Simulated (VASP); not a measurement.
# Hf4Ir3Rh (a cell with a defect) in VASP: notebook

Runs on Hf4Ir3Rh (a cell with a defect). Level: PBE. Tasks: single point, molecular dynamics.

Program: VASP 6.6.1. These are calculated values, not measurements. Logs are shortened: lines on timing, memory, paths and dates and some standing lists are left out, and cuts for length are marked.

### 1 The crystal as given

The cell holds a defect, 8 atoms: a = 5.581 Å, b = 5.687 Å, c = 4.536 Å, α = 90.99°, β = 89.63°, γ = 110.55°.

The cell was built by a generator and needn't be a form met in nature.

### 2 Single point, PBE

INCAR

```
PREC = Accurate
ENCUT = 520
EDIFF = 1E-6
ISMEAR = -5
SIGMA = 0.1
LREAL = F
LASPH = T
NELM = 100
ALGO = Fast
ISIF = 2
LWAVE = F
LCHARG = F
GGA = PE
NBANDS = 51
```

KPOINTS

```
Automatic mesh
0
Gamma
  3 3 3
```

POSCAR

```
Hf4Ir3Rh
1.0
    3.2633500000      3.1635690000     -3.2386590000
   -3.3311900000      3.2555380000      3.2627880000
    3.2302520000     -0.0218560000      3.1837050000
Ir Rh Hf
3 1 4
Direct
    0.2420846363      0.2376568194      0.5054107613
    0.5153681871      0.9973588365      0.9988750132
    0.0166162504      0.5206479343      0.9899244863
    0.7744789114      0.7706597438      0.5144379685
    0.0138640681      0.0040824448      0.9838712560
    0.5030844551      0.5100306113      0.0007514013
    0.7360961699      0.2685510119      0.5176175138
    0.2480314272      0.7587570997      0.5371570715
```

Potentials or basis: VASP PAW PBE potentials, release 64 (Ir, Rh_pv, Hf_pv).

Launch:

```
$ cat potpaw_PBE.64/Ir/POTCAR potpaw_PBE.64/Rh_pv/POTCAR potpaw_PBE.64/Hf_pv/POTCAR > POTCAR
$ mpirun -np 1 vasp_std > vasp.out
```

OUTCAR:

```text
PREC = Accurate
   ENCUT = 520
   EDIFF = 1E-6
   ISMEAR = -5
   LREAL = F
   LASPH = T
   NELM = 100
   ISIF = 2
   GGA = PE

 ion  position               nearest neighbor table
   1  0.242  0.238  0.505-   5 2.64   7 2.70   8 2.74   5 2.78   6 2.81   6 2.87   7 2.89   8 2.95
                             4 3.00   3 3.20   2 3.28   2 3.29   3 3.35
   2  0.515  0.997  0.999-   8 2.64   7 2.72   6 2.75   5 2.77   5 2.81   7 2.83   6 2.94   8 2.95
                             4 3.12   3 3.13   4 3.27   1 3.28   1 3.29   3 3.29
   3  0.017  0.521  0.990-   8 2.56   7 2.73   6 2.74   5 2.76   6 2.85   8 2.89   5 2.93   7 2.95
                             2 3.13   4 3.16   1 3.20   4 3.27   2 3.29   1 3.35
   4  0.774  0.771  0.514-   5 2.60   8 2.67   7 2.79   6 2.80   5 2.86   6 2.88   7 2.91   8 2.92
                             1 3.00   2 3.12   3 3.16   2 3.27   3 3.27
   5  0.014  0.004  0.984-   4 2.60   1 2.64   3 2.76   2 2.77   1 2.78   2 2.81   4 2.86   3 2.93
                             8 2.98   6 3.20   6 3.23   7 3.31   8 3.38   7 3.46
   6  0.503  0.510  0.001-   3 2.74   2 2.75   4 2.80   1 2.81   3 2.85   1 2.87   4 2.88   2 2.94
                             7 3.08   8 3.16   5 3.20   5 3.23   7 3.24   8 3.35
   7  0.736  0.269  0.518-   1 2.70   2 2.72   3 2.73   4 2.79   2 2.83   1 2.89   4 2.91   3 2.95
                             6 3.08   8 3.21   8 3.22   6 3.24   5 3.31   5 3.46
   8  0.248  0.759  0.537-   3 2.56   2 2.64   4 2.67   1 2.74   3 2.89   4 2.92   2 2.95   1 2.95
                             5 2.98   6 3.16   7 3.21   7 3.22   6 3.35   5 3.38

  LATTYP: Found a triclinic cell.
 ALAT       =     4.5355245777
 B/A-ratio  =     1.5806365190
 C/A-ratio  =     1.7250611110
 COS(alpha) =     0.0021259252
 COS(beta)  =     0.5717254800
 COS(gamma) =     0.6276937702

  Lattice vectors:

 A1 = (  -3.2302520000,   0.0218560000,  -3.1837050000)
 A2 = (   0.0330980000,   3.1854250000,  -6.4223640000)
 A3 = (  -3.1624120000,  -6.3972510000,  -3.2078340000)

Analysis of symmetry for initial positions (statically):
=====================================================================
 Subroutine PRICEL returns:
 Original cell was already a primitive cell.

 Routine SETGRP: Setting up the symmetry group for a
 triclinic supercell.

 Subroutine GETGRP returns: Found  1 space group operations
 (whereof  1 operations were pure point group operations)
 out of a pool of  2 trial point group operations.

The static configuration has the point symmetry C_1 .

Analysis of symmetry for dynamics (positions and initial velocities):
=====================================================================
 Subroutine PRICEL returns:
 Original cell was already a primitive cell.

 Routine SETGRP: Setting up the symmetry group for a
 triclinic supercell.

 Subroutine GETGRP returns: Found  1 space group operations
 (whereof  1 operations were pure point group operations)
 out of a pool of  2 trial point group operations.

The dynamic configuration has the point symmetry C_1 .

 Subroutine INISYM returns: Found  1 space group operations
 (whereof  1 operations are pure point group operations),
 and found     1 'primitive' translations

----------------------------------------------------------------------------------------

                                     Primitive cell

  volume of cell :     134.7730

  direct lattice vectors                    reciprocal lattice vectors
     3.263350000  3.163569000 -3.238659000     0.077433767  0.156894539 -0.077488805
    -3.331190000  3.255538000  3.262788000    -0.074206877  0.154713648  0.076353913
     3.230252000 -0.021856000  3.183705000     0.154820524  0.001045975  0.157022574

  length of vectors
     5.580908005  5.686927116  4.535524578     0.191354121  0.187810792  0.220514347

  position of ions in fractional coordinates (direct lattice)
     0.242084636  0.237656819  0.505410761
     0.515368187  0.997358836  0.998875013
     0.016616250  0.520647934  0.989924486
     0.774478911  0.770659744  0.514437968
     0.013864068  0.004082445  0.983871256
     0.503084455  0.510030611  0.000751401
     0.736096170  0.268551012  0.517617514
     0.248031427  0.758757100  0.537157071

  ion indices of the primitive-cell ions
   primitive index   ion index
                 1           1
                 2           2
                 3           3
                 4           4
                 5           5
                 6           6
                 7           7
                 8           8

----------------------------------------------------------------------------------------

 KPOINTS: Automatic mesh

Automatic generation of k-mesh.
 Grid dimensions read from file:
 generate k-points for:    3    3    3

 Generating k-lattice:

  Cartesian coordinates                     Fractional coordinates (reciprocal lattice)
     0.025811256  0.052298180 -0.025829602     0.333333333 -0.000000000  0.000000000
    -0.024735626  0.051571216  0.025451304     0.000000000  0.333333333  0.000000000
     0.051606841  0.000348658  0.052340858     0.000000000 -0.000000000  0.333333333

  Length of vectors
     0.063784707  0.062603597  0.073504782

  Shift w.r.t. Gamma in fractional coordinates (k-lattice)
     0.000000000  0.000000000  0.000000000

 TETIRR: Found     78 inequivalent tetrahedra from      162

 Subroutine IBZKPT returns following result:
 ===========================================

 Found     14 irreducible k-points:

 Following reciprocal coordinates:
            Coordinates               Weight
  0.000000  0.000000  0.000000      1.000000
  0.333333  0.000000  0.000000      2.000000
 -0.000000  0.333333 -0.000000      2.000000
  0.333333  0.333333  0.000000      2.000000
 -0.333333  0.333333 -0.000000      2.000000
  0.000000  0.000000  0.333333      2.000000
  0.333333  0.000000  0.333333      2.000000
 -0.333333  0.000000  0.333333      2.000000
 -0.000000  0.333333  0.333333      2.000000
  0.333333  0.333333  0.333333      2.000000
 -0.333333  0.333333  0.333333      2.000000
  0.000000 -0.333333  0.333333      2.000000
  0.333333 -0.333333  0.333333      2.000000
 -0.333333 -0.333333  0.333333      2.000000
   k-points           NKPTS =     14   k-points in BZ     NKDIM =     14   number of bands    NBANDS=     51
   number of dos      NEDOS =    301   number of ions     NIONS =      8
   total plane-waves  NPLWV =  63504
   dimension x,y,z NGX =    42 NGY =   42 NGZ =   36
   dimension x,y,z NGXF=    84 NGYF=   84 NGZF=   72
   ions per type =               3   1   4
   NGX,Y,Z   is equivalent  to a cutoff of  12.51, 12.28, 13.20 a.u.
   NGXF,Y,Z  is equivalent  to a cutoff of  25.02, 24.56, 26.39 a.u.
 SYSTEM =  unknown system
   PREC   = accura    normal or accurate (medium, high low for compatibility)
   ISTART =      0    job   : 0-new  1-cont  2-samecut
   ICHARG =      2    charge: 1-file 2-atom 10-const
   ISPIN  =      1    spin polarized calculation?
   LNONCOLLINEAR =      F non collinear calculations
   LSORBIT =      F    spin-orbit coupling
   LASPH  =      T    aspherical Exc in radial PAW
   ENCUT  =  520.0 eV  38.22 Ry    6.18 a.u.  10.38 10.57  8.43*2*pi/ulx,y,z
   NELM   =    100;   NELMIN=  2; NELMDL= -5     # of ELM steps
   EDIFF  = 0.1E-05   stopping-criterion for ELM
   LREAL  =      F    real-space projection
   EDIFFG = 0.1E-04   stopping-criterion for IOM
   NSW    =      0    number of steps for IOM
   IBRION =     -1    ionic relax: 0-MD 1-quasi-New 2-CG
   NFREE  =      0    steps in history (QN), initial steepest desc. (CG)
   ISIF   =      2    stress and relaxation
   ISYM   =      2    0-nonsym 1-usesym 2-fastsym
   POTIM  = 0.5000    time-step for ionic-motion
   TEBEG  =    0.0;   TEEND  =   0.0 temperature during run
   PSTRESS=    0.0 pullay stress
   NELECT =      82.0000    total number of electrons
   NUPDOWN=      -1.0000    fix difference up-down
   EMIN   =  10.00;   EMAX   =-10.00  energy-range for DOS
   EFERMI =   0.00;   METHOD = LEGACY
   ISMEAR =    -5;   SIGMA  =   0.10  broadening in eV -4-tet -1-fermi 0-gaus
   EFERMI_NEDOS =   21; number of points for ismear=-14 and -15
   IALGO  =     68    algorithm
   IMIX   =      4    mixing-type and parameters
     AMIX     =   0.40;   BMIX     =  1.00
     AMIX_MAG =   1.60;   BMIX_MAG =  1.00
  volume/ion in A,a.u.               =      16.85       113.69
  Fermi-wavevector in a.u.,A,eV,Ry     =   1.387219  2.621464 26.182742  1.924377
  Thomas-Fermi vector in A             =   2.511461
   LORBIT       =      0    0 simple, 1 ext, 2 COOP (PROOUT), +10 PAW based schemes
   GGA     = PE    functional components
   LHFCALC =     F    Hartree Fock is set to
   AEXX    =    0.0000 exact exchange contribution
   IVDW    =     0    specifies the selected vdW correction
   LEPSILON=     F    determine dielectric tensor
   LRPA    =     F    only Hartree local field effects (RPA)
 non-spin polarized calculation
 RMM-DIIS sequential band-by-band and
 Fermi weights with tetrahedron method with Bloechl corrections
  energy-cutoff  :      520.00
  volume of cell :      134.77
 maximum number of plane-waves:      3649
 NGX is ok and might be reduce to    42
   NGX = 21   NGY = 21   NGZ = 17

 number of electron      81.9999995 magnetization

 Free energy of the ion-electron system (eV)
  ---------------------------------------------------
  ext. energy  EPLUGINS =         0.00000000
  ---------------------------------------------------
  free energy    TOTEN  =       -79.91983327 eV

  energy without entropy =      -79.91983327  energy(sigma->0) =      -79.91983327

 E-fermi :   8.1461     XC(G=0): -12.7550

 val. band max:        8.3225094625   @ k =  -0.0000   0.3333  -0.0000
 cond. band min:       7.9330685662   @ k =  -0.3333   0.3333  -0.0000
 fundamental gap:     -0.3894408963
 Fermi energy:         8.1461365786

 k-point     1 :       0.0000    0.0000    0.0000
  band No.  band energies     occupation
      1     -38.5163      2.00000
      2     -38.4782      2.00000
      3     -38.4187      2.00000
      4     -23.0930      2.00000
      5     -23.0899      2.00000
      6     -23.0687      2.00000
[... 43 lines left out ...]
     50      10.6484      0.00000
     51      12.5629      0.00000
[... 700 lines left out ...]
     50       9.8873      0.00000
     51      10.7659      0.00000

------------------------ aborting loop because EDIFF is reached ----------------------------------------

  FORCE on cell =-STRESS in cart. coord.  units (eV):
  Direction    XX          YY          ZZ          XY          YZ          ZX
  --------------------------------------------------------------------------------------
  -------------------------------------------------------------------------------------
  Total        9.8484955     12.8589361      9.2129871      0.7204358     -0.6731102      1.5004474
  in kB      117.0785819    152.8665980    109.5236798      8.5645164     -8.0019113     17.8372677
  external PRESSURE =     126.4896199 kB  Pullay stress =       0.0000000 kB

 VOLUME and BASIS-vectors are now :
 -----------------------------------------------------------------------------
  energy-cutoff  :      520.00
  volume of cell :      134.77
      direct lattice vectors                 reciprocal lattice vectors
     3.263350000  3.163569000 -3.238659000     0.077433767  0.156894539 -0.077488805
    -3.331190000  3.255538000  3.262788000    -0.074206877  0.154713648  0.076353913
     3.230252000 -0.021856000  3.183705000     0.154820524  0.001045975  0.157022574

 POSITION                                       TOTAL-FORCE (eV/Angst)
 -----------------------------------------------------------------------------------
      1.63093      1.52851      1.60047        -0.948060      0.739224      0.092584
      1.58605      4.85551      4.76519         0.691018      0.425415      0.597271
      1.51755      1.72592      4.79658         0.517671     -1.009166      1.044596
      1.62195      4.94779      1.64404        -0.840089     -0.760618      0.109310
      3.20980      0.03565      3.10078         0.632415     -0.064266      1.911653
     -0.05484      3.25195      0.03719         0.621833      0.012457      0.371046
      3.17958      3.19166      0.14020         0.210486      0.212371     -1.566994
      0.01700      3.24309      3.38252        -0.885274      0.444584     -2.559467
 -----------------------------------------------------------------------------------
    total drift:                               -0.000249      0.000132      0.000015

  FREE ENERGIE OF THE ION-ELECTRON SYSTEM (eV)
  ---------------------------------------------------
  free  energy   TOTEN  =       -79.9198332678 eV

  energy  without entropy=      -79.9198332678  energy(sigma->0) =      -79.91983327
```

It took 81 s on 1 thread of Intel Xeon 6975P-C (Granite Rapids), shared host; peak memory 0.29 GiB.

What came out:

```yaml
Free_energy: -79.9198 eV
Pressure: 12.6 GPa
Largest_force: 2.744 eV/Å
Band_gap_on_the_k_mesh: none (metal or under the smearing width)
```

Forces in eV/Å, atoms in the order of the input:
```
Ir  -0.948  0.739  0.093
Ir   0.691  0.425  0.597
Ir   0.518 -1.009  1.045
Rh  -0.840 -0.761  0.109
Hf   0.632 -0.064  1.912
Hf   0.622  0.012  0.371
Hf   0.210  0.212 -1.567
Hf  -0.885  0.445 -2.559
```

Stress tensor (GPa, compression positive):
```
11.71  0.86  1.78
 0.86 15.29 -0.80
 1.78 -0.80 10.95
```

Caveat: the k mesh is coarse (spacing up to 0.46 Å⁻¹), so the values aren't converged; tetrahedron occupations give inexact forces and stress in metals. The run has no spin-orbit coupling, so splittings on Hf, Ir are missing.

(Part 1 of 2 ends here.)
